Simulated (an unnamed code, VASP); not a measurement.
# Os2Au (Os-Au-Os stack, (100) layers): VASP beside the unnamed code

Wanted: the spread between two codes on one cell, functional and k mesh. The cell is taken from a series of runs on this material, whose earlier steps may have relaxed, scaled, displaced or heated it; both programs get it as it stands.

Calculated with the unnamed code; plane waves, with VASP 6.6.1 beside it; PBE.

## (1) The structure

The cell holds 3 atoms: 2 Os and 1 Au. Cell: a = 2.575 Å, b = 2.575 Å, c = 33.044 Å, α = 90.0°, β = 90.0°, γ = 90.0°. It derives from Os2Au. Vacuum lies along c.

## (2) the unnamed code: zone-centre phonons, PBE

The unnamed code runs on its PAW soft_1 files.

Second derivatives magnify differences that forces hide, and they need a tight electronic threshold.

input.yaml

```yaml
crystal:
  lattice:
    - [2.5747477386, 0.0, 0.0]
    - [0.0, 2.5747477386, 0.0]
    - [0.0, 0.0, 33.0437419873]
  atoms:
    - { symbol: Os, position: [0.0, 0.0, 0.1580361832] }
    - { symbol: Au, position: [0.5, 0.5, 0.2281823893] }
    - { symbol: Os, position: [0.0, 0.0, 0.2983285955] }
  periodic: [true, true, false]
kpoints:
  mp_grid: { grid: [16, 16, 1] }
hamiltonian:
  xc: pbe
  pseudopotentials: { kind: paw, paw: { folder: soft_1 } }
scf:
  occupations: { method: fermi_dirac, width: 0.1 }
output:
  eigenvalues: true
phonons:
  method: dfpt
  qpoints:
    - [0, 0, 0]
    - [0.0, 0.0625, 0.0]
    - [0.0, 0.1875, 0.0]
    - [0.0, 0.3125, 0.0]
    - [0.0, 0.4375, 0.0]
```

Run with:

```sh
$ dft run input.yaml --threads 4 --pin off --max-ram 12288MiB --backend cpu --events-out ev --progress --plain --runs-dir out
```

Numbers of over 12 decimals in the logs are rounded to 6 here.

The program printed:

```text
Warning: crystal.symmetry: narrowed to the stabiliser of the run's FFT grids — unitary ops 16 → 8. A phonons.method: dfpt run fills in the rows of the dynamical matrix that it does not solve by its symmetry operations, which is exact only for operations that map its FFT grids onto themselves: filled in by any other, the frequencies could depend on the order in which like atoms are typed, or, by more than the grids' own error, on where the crystal sits among the grids' points. Excluded: 8 operations. The run can therefore solve more perturbations, solve them on more k-points, or both, and cost more. [rest of the remark cut]
Engine: dft, aarch64-unknown-linux-gnu
Pseudopotentials: kind: paw
Pseudopotential: Os, paw, valence charge 16, recommended cutoff 420 eV (normal), soft_1/Os.paw
Pseudopotential: Au, paw, valence charge 19, recommended cutoff 420 eV (normal), soft_1/Au.paw
Functional definition: PBE
  parameter kappa = 0.804
  parameter beta = 0.066725
  exchange = pbe_x(kappa = kappa, mu = beta*pi^2/3)
  correlation = pbe_c(beta = beta)
Crystal: 3 atoms, lattice volume = 219.058 Å³
Basis set: ecut = 420 eV, 4331 PW (Γ), exchange–correlation on 36×36×450 points (8 copies of the dense FFT grid, shifted against one another)
Bands: 31, of which v1, the nominal top of the filled ones, is band 26 counted from 1 (25 counted from 0)
Symmetry: 16 space group operations
k-points: 45 of 256 (irreducible under 8 space group operations)
Non-local potential: Os, projectors of the file, l = 0: 3, l = 1: 2, l = 2: 2, l = 3: 1
Non-local potential: Au, projectors of the file, l = 0: 3, l = 1: 2, l = 2: 2, l = 3: 1
PAW form: soft (Blöchl's): semilocal exchange-correlation on the pseudo side does not see the compensation charge
PAW one-centre angular grid: Os, 590 points (default); XC on 64 Gauss nodes
PAW one-centre angular grid: Au, 590 points (default); XC on 64 Gauss nodes
Initial density: superposition of atomic densities (neutral atoms: chi_scale 0, normalization atom)
Initial wavefunctions: pseudopotential atomic-orbital guess
Functional: x = pbe(κ = 0.804, μ = 0.219515), c = pbe(β = 0.066725)
SCF iter   1: F=—  HF=-35920.289659 eV  |F-HF|=—  |Δ(HF+E_count)|=         —  Δρ=6.33e-2  dr2=2.82e1  ethr=3.10e-3  ⟨swp⟩=15.2  Hψ=10963  notcnv=0
preconditioner: auto → LDOS  [metal: Δε(μ)=0.028 eV  Ē_g=5.786 eV  σ=0.100 eV  W_gap=0.07  n_scr=22 (ndim 8)  ℏωp=13.0 eV  f_vac=0.728  D(μ)=4.09/eV (n_scr^D=18)  β→1.0]
SCF iter   2: F=—  HF=-35918.761550 eV  |F-HF|=—  |Δ(HF+E_count)|=    1.53e0  Δρ=2.75e-2  dr2=4.10e0  ethr=3.10e-3  ⟨swp⟩=3.7  Hψ=3881  notcnv=0  defer=5
SCF iter   3: F=—  HF=-35918.360028 eV  |F-HF|=—  |Δ(HF+E_count)|=   4.02e-1  Δρ=1.79e-2  dr2=1.08e0  ethr=3.10e-3  ⟨swp⟩=4.0  Hψ=3759  notcnv=0  defer=5
SCF iter   4: F=—  HF=-35918.111887 eV  |F-HF|=—  |Δ(HF+E_count)|=   2.48e-1  Δρ=3.66e-3  dr2=1.07e-1  ethr=2.12e-3  ⟨swp⟩=3.1  Hψ=3240  notcnv=0  defer=5
SCF iter   5: F=—  HF=-35918.106775 eV  |F-HF|=—  |Δ(HF+E_count)|=   5.11e-3  Δρ=1.36e-3  dr2=1.27e-2  ethr=2.09e-4  ⟨swp⟩=3.0  Hψ=2647  notcnv=0  defer=5
SCF iter   6: F=—  HF=-35918.105610 eV  |F-HF|=—  |Δ(HF+E_count)|=   1.16e-3  Δρ=2.48e-4  dr2=1.51e-4  ethr=2.49e-5  ⟨swp⟩=3.3  Hψ=2738  notcnv=0  defer=5
SCF iter   7: F=—  HF=-35918.105695 eV  |F-HF|=—  |Δ(HF+E_count)|=   8.47e-5  Δρ=1.05e-4  dr2=1.17e-5  ethr=2.96e-7  ⟨swp⟩=4.1  Hψ=3879  notcnv=0  defer=5
SCF iter   8: F=—  HF=-35918.105709 eV  |F-HF|=—  |Δ(HF+E_count)|=   1.43e-5  Δρ=3.20e-5  dr2=1.99e-6  ethr=2.29e-8  ⟨swp⟩=4.4  Hψ=3864  notcnv=0  defer=5
SCF iter   9: F=—  HF=-35918.105682 eV  |F-HF|=—  |Δ(HF+E_count)|=   2.76e-5  Δρ=6.22e-6  dr2=9.46e-8  ethr=3.90e-9  ⟨swp⟩=3.5  Hψ=2944  notcnv=0  defer=5
SCF iter  10: F=—  HF=-35918.105682 eV  |F-HF|=—  |Δ(HF+E_count)|=   1.26e-7  Δρ=1.63e-6  dr2=4.70e-9  ethr=1.86e-10  ⟨swp⟩=3.6  Hψ=3138  notcnv=0  defer=5
SCF iter  11: F=—  HF=-35918.105682 eV  |F-HF|=—  |Δ(HF+E_count)|=   1.08e-8  Δρ=3.12e-7  dr2=3.64e-10  ethr=9.22e-12  ⟨swp⟩=4.4  Hψ=3960  notcnv=0  defer=5
SCF iter  12: F=—  HF=-35918.105682 eV  |F-HF|=—  |Δ(HF+E_count)|=   3.20e-9  Δρ=9.16e-8  dr2=1.99e-11  ethr=1.00e-12  ⟨swp⟩=4.1  Hψ=3005  notcnv=0  defer=5
SCF iter  13: F=-35918.105682 eV  HF=-35918.105682 eV  |F-HF|=8.00e-11  |Δ(HF+E_count)|=  7.86e-10  Δρ=3.76e-8  dr2=3.90e-12  ethr=1.00e-12  ⟨swp⟩=16.8  Hψ=11453  notcnv=0
SCF 1 converged in 13 iterations: F = -35918.105682 eV  dr2 = 3.90e-12
  greatest PAW one-centre occupation: 1.000 electrons in one spin orbital (limit 2), on the Au atom at site 1 (counted from 0), in its partial waves of l = 0
NSCF: frozen V_eff on 45 k-points
NSCF: frozen V_eff on 81 k-points
DFPT response loops at q = (0, 0, 0) (fractional): preconditioner auto → none (partly filled bands, converged f_vac=0.732); β = 0.50; Broyden in place of MSR1
NSCF: frozen V_eff on 288 k-points
DFPT response loops at q = (0, 0.0625, 0) (fractional): mixed as the last ones told, above
NSCF: frozen V_eff on 288 k-points
DFPT response loops at q = (0, 0.1875, 0) (fractional): mixed as the last ones told, above
NSCF: frozen V_eff on 288 k-points
DFPT response loops at q = (0, 0.3125, 0) (fractional): mixed as the last ones told, above
NSCF: frozen V_eff on 288 k-points
DFPT response loops at q = (0, 0.4375, 0) (fractional): mixed as the last ones told, above
SCF converged after 13 iterations
Free energy (F): -35918.105682 eV
Harris-Foulkes:  -35918.105682 eV  (|F-HF|=8.00e-11)
Internal energy: -35917.966400 eV  (E = F + TS)
E sigma→0 (E₀):  -35918.036041 eV
Entropy (-TS):   -0.139282 eV (-46.427 meV/atom)
Fermi energy:    -5.743828 eV
--- Per-component energies (eV) ---
  E_band       = -1844.625520
  E_kinetic    = 1556.616572
  E_local      = -219930.980414  (includes V_loc(G=0)·N_el)
  E_nonlocal   = 494.413545
  E_hartree    = 108839.288785
  E_xc         = -678.416193
  E_vxc        = -747.714699  (∫ρ·V_xc dr)
  E_paw        = -27826.129960  (= ΣΔE_a)
  E_vpaw       = -895.541072  (= ΣTr[D̂ρ^β])
  E_aug_tail   = 0.002577  (compensation charges beyond the density's cutoff)
  E_ewald      = 101627.238688
  E_smearing   = -0.139282  (= −TS)
  E_closure    = -0.000000  (closes the sum)
  Σ components = -35918.105682   (vs F -35918.105682, Δ=0.00e0)
--- Band table (eV; the first three rows and the last of 45) ---
  k-point 0: bands = [... 22 lower, -7.9192, -6.7748, -5.5668, -5.0499, -5.0499, -4.6661, -4.6661, -3.3586, ... 1 higher]
  k-point 1: bands = [... 22 lower, -8.0160, -6.8698, -6.0301, -5.0198, -5.0125, -4.6601, -4.1832, -3.5007, ... 1 higher]
  k-point 2: bands = [... 22 lower, -8.1305, -7.1158, -6.7143, -4.9394, -4.8942, -4.6444, -3.9063, -3.8828, ... 1 higher]
  k-point 44: bands = [... 22 lower, -6.3254, -5.8746, -5.1797, -1.2357, -1.2357, -1.0507, -1.0505, 2.0199, ... 1 higher]
--- Phonons (Γ-DFPT): 6 representative perturbations + reference (Σ response iterations 32) ---
  ASR residual: 1.128e-3 → 0.000e0 eV/Å²; symmetrization residual: 1.639e-5 eV/Å²
  The last average, over the group as it would stand without the narrowing to the FFT grids, took up to 1.533e-6 eV/Å² of the zone centre's force constants
  ASR residual per site (eV/Å²): 1.13e-3 8.15e-5 1.13e-3
  Γ frequencies (cm⁻¹): 0.00 0.00 0.00 25.94 25.94 69.88 69.88 81.17 134.69
  non-analytic LO–TO correction: not included (Born effective charges unavailable; polar crystals: no LO–TO splitting at Γ)
--- Phonons (arbitrary-q DFPT): 5 explicit q-points ---
  q = [0, 0, 0] (of the zone-centre solve; hermiticity 3.79e-6, symmetrization 3.46e-12, taken by the last average 1.77e-7): -0.00 0.00 0.00 25.94 25.94 69.88 69.88 81.17 134.69
  q = [0, 0.0625, 0] (9 solved perturbations on 144 of 256 k-point pairs; hermiticity 8.59e-6, symmetrization 1.96e-9, taken by the last average 5.28e-7): -8.83 5.01 25.21 35.68 40.35 68.78 75.75 88.39 133.94
  q = [0, 0.1875, 0] (9 solved perturbations on 144 of 256 k-point pairs; hermiticity 1.02e-5, symmetrization 2.84e-9, taken by the last average 5.19e-7): -27.69 16.32 20.64 59.17 74.76 77.08 96.59 129.49 146.36
  q = [0, 0.3125, 0] (9 solved perturbations on 144 of 256 k-point pairs; hermiticity 9.74e-6, symmetrization 1.07e-9, taken by the last average 2.99e-7): -64.10 -62.78 -29.51 42.14 59.81 74.09 85.77 114.16 207.38
  q = [0, 0.4375, 0] (9 solved perturbations on 144 of 256 k-point pairs; hermiticity 2.64e-6, symmetrization 4.15e-10, taken by the last average 3.51e-7): -75.87 -62.80 -39.66 32.00 53.33 64.12 71.71 104.70 244.15
  sum rule: each row above includes the acoustic sum rule's correction from the zone centre's row sums; it moved no ω² by more than (1.27 cm⁻¹)²
```

Wall time 18 min (4 threads of Arm Neoverse V2, shared host); peak memory 2.2 GiB.

(Part 1 of 2 ends here.)

[Lines on the potential files, build, host, timing and source positions are cut from VASP's logs without a mark.]

[Logs are printed without paths, hosts, clocks, repeated set-up lines and the standing remarks that a program may print on its own settings, such as how far it seeks lower states.]

[Hosts, paths, dates, database ids (printed as entryN), source tags and the programs' standing remarks are cut or masked in the printed files.]

[VASP runs that did not converge can be left out without a line of their own.]
